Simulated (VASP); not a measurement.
# TaO2 (P-3m1) in VASP: single point with r2SCAN

Aim: the single point of TaO2 with r2SCAN.

All numbers are computed with VASP 6.6.1; they aren't measurements. Logs are shortened: lines on timing, memory, paths and dates and some standing lists are left out, and cuts for length are marked.

### 1 The cell of the first run

It takes space group P-3m1 (No. 164, trigonal). The conventional cell has a = 3.232 Å, b = 3.232 Å, c = 5.142 Å, α = 90.00°, β = 90.00°, γ = 120.00°. Within 2.9 Å of Ta (site symmetry -3m) lie 6 O at 2.19 Å. O (site symmetry 3m) has 3 Ta at 2.19 Å and 3 O at 2.94 Å within 3.0 Å.

### 2 Single point, r2SCAN

File POSCAR:

```
TaO2
1.0
    3.2315760374      0.0000000000      0.0000000000
   -1.6157880187      2.7986269426      0.0000000000
    0.0000000000      0.0000000000      5.1419104648
Ta O
1 2
Direct
    0.0000000000      0.0000000000      0.0000000000
    0.3333333333      0.6666666667      0.2215345428
    0.6666666667      0.3333333333      0.7784654572
```

File INCAR.step1:

```
PREC = Accurate ; ENCUT = 520
ISMEAR = 0 ; SIGMA = 0.1
LREAL = False ; LASPH = True
NELM = 100 ; NBANDS = 18
GGA = PE ; ALGO = Normal
EDIFF = 1E-4 ; LWAVE = True
LCHARG = False
```

File INCAR.step2:

```
PREC = Accurate ; ENCUT = 520
EDIFF = 1E-6 ; ISMEAR = 0
SIGMA = 0.1 ; LREAL = False
LASPH = True ; NELM = 100
ALGO = Normal ; ISIF = 2
LWAVE = False ; LCHARG = False
METAGGA = R2SCAN ; LMIXTAU = True
NBANDS = 18 ; ISTART = 1
```

File KPOINTS:

```
regular mesh
0
Gamma
  18 18 10
```

Potentials or basis: VASP PAW PBE potentials, release 64 (Ta_pv, O).

Run with:

```sh
> cat potpaw_PBE.64/Ta_pv/POTCAR potpaw_PBE.64/O/POTCAR > POTCAR
> cp INCAR.step1 INCAR
> mpirun -np 1 vasp_std > vasp.out
> cp INCAR.step2 INCAR
> mpirun -np 1 vasp_std > vasp.out
```

OUTCAR:

```text
PREC = Accurate
   ENCUT = 520
   EDIFF = 1E-6
   ISMEAR = 0
   LREAL = False
   LASPH = True
   NELM = 100
   ISIF = 2
   METAGGA = R2SCAN
   ISTART = 1

 ion  position               nearest neighbor table
   1  0.000  0.000  0.000-   2 2.19   3 2.19   2 2.19   3 2.19   3 2.19   2 2.19
   2  0.333  0.667  0.222-   1 2.19   1 2.19   1 2.19
   3  0.667  0.333  0.778-   1 2.19   1 2.19   1 2.19

  LATTYP: Found a hexagonal cell.
 ALAT       =     3.2315760374
 C/A-ratio  =     1.5911463649

  Lattice vectors:

 A1 = (   3.2315760374,   0.0000000000,   0.0000000000)
 A2 = (  -1.6157880187,   2.7986269426,   0.0000000000)
 A3 = (   0.0000000000,   0.0000000000,   5.1419104648)

Analysis of symmetry for initial positions (statically):
=====================================================================
 Subroutine PRICEL returns:
 Original cell was already a primitive cell.

 Routine SETGRP: Setting up the symmetry group for a
 hexagonal supercell.

 Subroutine GETGRP returns: Found 12 space group operations
 (whereof 12 operations were pure point group operations)
 out of a pool of 24 trial point group operations.

The static configuration has the point symmetry D_3d.

Analysis of symmetry for dynamics (positions and initial velocities):
=====================================================================
 Subroutine PRICEL returns:
 Original cell was already a primitive cell.

 Routine SETGRP: Setting up the symmetry group for a
 hexagonal supercell.

 Subroutine GETGRP returns: Found 12 space group operations
 (whereof 12 operations were pure point group operations)
 out of a pool of 24 trial point group operations.

The dynamic configuration has the point symmetry D_3d.

 Subroutine INISYM returns: Found 12 space group operations
 (whereof 12 operations are pure point group operations),
 and found     1 'primitive' translations

----------------------------------------------------------------------------------------

                                     Primitive cell

  volume of cell :      46.5033

  direct lattice vectors                    reciprocal lattice vectors
     3.231576037  0.000000000  0.000000000     0.309446533  0.178659039  0.000000000
    -1.615788019  2.798626943  0.000000000     0.000000000  0.357318078  0.000000000
     0.000000000  0.000000000  5.141910465     0.000000000  0.000000000  0.194480244
[... 78 lines left out ...]
   ISTART =      1    job   : 0-new  1-cont  2-samecut
   ICHARG =      0    charge: 1-file 2-atom 10-const
   ISPIN  =      1    spin polarized calculation?
   LNONCOLLINEAR =      F non collinear calculations
   LSORBIT =      F    spin-orbit coupling
   LASPH  =      T    aspherical Exc in radial PAW
   ENCUT  =  520.0 eV  38.22 Ry    6.18 a.u.   6.01  6.01  9.56*2*pi/ulx,y,z
   NELM   =    100;   NELMIN=  2; NELMDL=  0     # of ELM steps
   EDIFF  = 0.1E-05   stopping-criterion for ELM
   LREAL  =      F    real-space projection
   EDIFFG = 0.1E-04   stopping-criterion for IOM
   NSW    =      0    number of steps for IOM
   IBRION =     -1    ionic relax: 0-MD 1-quasi-New 2-CG
   NFREE  =      0    steps in history (QN), initial steepest desc. (CG)
   ISIF   =      2    stress and relaxation
   ISYM   =      2    0-nonsym 1-usesym 2-fastsym
   POTIM  = 0.5000    time-step for ionic-motion
   TEBEG  =    0.0;   TEEND  =   0.0 temperature during run
   PSTRESS=    0.0 pullay stress
   NELECT =      23.0000    total number of electrons
   NUPDOWN=      -1.0000    fix difference up-down
   EMIN   =  10.00;   EMAX   =-10.00  energy-range for DOS
   EFERMI =   0.00;   METHOD = LEGACY
   ISMEAR =     0;   SIGMA  =   0.10  broadening in eV -4-tet -1-fermi 0-gaus
   EFERMI_NEDOS =   21; number of points for ismear=-14 and -15
   IALGO  =     38    algorithm
   IMIX   =      4    mixing-type and parameters
     AMIX     =   0.40;   BMIX     =  1.00
     AMIX_MAG =   1.60;   BMIX_MAG =  1.00
  volume/ion in A,a.u.               =      15.50       104.61
  Fermi-wavevector in a.u.,A,eV,Ry     =   1.294661  2.446555 22.805374  1.676148
  Thomas-Fermi vector in A             =   2.426230
   LORBIT       =      0    0 simple, 1 ext, 2 COOP (PROOUT), +10 PAW based schemes
   METAGGA = R2SCAN    functional components
   LHFCALC =     F    Hartree Fock is set to
   AEXX    =    0.0000 exact exchange contribution
   IVDW    =     0    specifies the selected vdW correction
   LEPSILON=     F    determine dielectric tensor
   LRPA    =     F    only Hartree local field effects (RPA)
 non-spin polarized calculation
 Gauss-broadening in eV      SIGMA  =   0.10
  energy-cutoff  :      520.00
  volume of cell :       46.50
 maximum number of plane-waves:      1284
   NGX = 13   NGY = 13   NGZ = 19

 number of electron      23.0000011 magnetization

 Free energy of the ion-electron system (eV)
  ---------------------------------------------------
  ext. energy  EPLUGINS =         0.00000000
  ---------------------------------------------------
  free energy    TOTEN  =       -67.25662481 eV

  energy without entropy =      -67.24013247  energy(sigma->0) =      -67.24837864

 E-fermi :   3.0701     XC(G=0): -10.4137

 val. band max:        3.0663480385   @ k =   0.0556   0.0000   0.3000
 cond. band min:       3.0701201379   @ k =   0.0000   0.0556   0.4000
 fundamental gap:      0.0037720995
 Fermi energy:         3.0700995906

 k-point     1 :       0.0000    0.0000    0.0000
  band No.  band energies     occupation
      1     -35.1327      2.00000
      2     -34.9863      2.00000
      3     -34.9863      2.00000
      4     -18.5133      2.00000
      5     -17.1680      2.00000
      6      -4.4584      2.00000
[... 481 lines left out ...]
      5     -17.3111      2.00000
      6      -4.6014      2.00000
[... 10 lines left out ...]
     17      10.5042      0.00000
     18      11.2418      0.00000

 [... further k-points ...]
[... 5 lines left out ...]
  --------------------------------------------------------------------------------------
  -------------------------------------------------------------------------------------
  Total       -8.7739611     -8.7739611     -5.3118610      0.0000000      0.0000000     -0.0000000
  in kB     -302.2890294   -302.2890294   -183.0093957      0.0000000      0.0000000     -0.0000000
  external PRESSURE =    -262.5291515 kB  Pullay stress =       0.0000000 kB

 VOLUME and BASIS-vectors are now :
 -----------------------------------------------------------------------------
  energy-cutoff  :      520.00
  volume of cell :       46.50
      direct lattice vectors                 reciprocal lattice vectors
     3.231576037  0.000000000  0.000000000     0.309446533  0.178659039  0.000000000
    -1.615788019  2.798626943  0.000000000     0.000000000  0.357318078  0.000000000
     0.000000000  0.000000000  5.141910465     0.000000000  0.000000000  0.194480244

 POSITION                                       TOTAL-FORCE (eV/Angst)
 -----------------------------------------------------------------------------------
      0.00000      0.00000      0.00000        -0.000000      0.000000     -0.000000
     -0.00000      1.86575      1.13911         0.000000     -0.000000     -2.223842
      1.61579      0.93288      4.00280        -0.000000      0.000000      2.223842
 -----------------------------------------------------------------------------------
    total drift:                                0.000000     -0.000000     -0.000000

  FREE ENERGIE OF THE ION-ELECTRON SYSTEM (eV)
  ---------------------------------------------------
  free  energy   TOTEN  =       -67.2566248091 eV

  energy  without entropy=      -67.2401324723  energy(sigma->0) =      -67.24837864
```

Run time: 6.9 min. Hardware: 1 thread of Intel Xeon Platinum 8488C (Sapphire Rapids), shared host; peak memory 0.38 GiB.

What came out:

```
Free energy            : -67.2566 eV
Pressure               : -26.3 GPa
Largest force          : 2.224 eV/Å
Band gap on the k mesh : zero (an odd number of electrons rules out a gap without spin polarisation)
```

Forces on the atoms (eV/Å):
```
Ta   0.000  0.000  0.000
O    0.000  0.000 -2.224
O    0.000  0.000  2.224
```

Caveat: the stress differs along the axes, from -30 to -18 GPa; the PAW data sets were made with another functional, which shifts forces and pressure a little; spin-orbit coupling is left out, which moves the levels of the heavy elements; an odd number of electrons without spin polarisation forces a metal; a magnetic or distorted state may lie lower.
